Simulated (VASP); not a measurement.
A 70-atom supercell of SiC (4h) holds Si vacancy with a neighbouring C vacancy in charge state +1. It is relaxed twice with PBE, for total moments of 1 and 3 μB, and the energies compared are single HSE06 calculations at these fixed structures, with the moment held. Level of theory of the energies: HSE06 screened hybrid, VASP's PBE PAW potentials (set 64) (plane waves; VASP 6.6.1). Numerical set-up: PREC = Normal, LREAL = Auto, ISYM = 0, NELECT = 279.0, EDIFF = 1E-5, 400 eV cut-off, 1×1×1 Γ-centred mesh, Gaussian smearing of 0.050 eV, potentials Si C.

The cell is charged, with a uniform compensating background. The supercell is sampled at Γ alone, which is coarse: total energies, pressure and levels can be off, energies of defects by several tenths of an eV.

Question: Which spin state lies lower, and by how much?

Answer: The state with 1 μB lies lower, by 0.55 eV.

The cell is a supercell with a defect, built from SiC (4h). The cell's shape and the atoms' positions come from PBE relaxations; under HSE06 forces of up to 0.46 eV/Å (1 μB) and 0.85 eV/Å (3 μB) remain, so the splitting could shift on relaxing with HSE06.
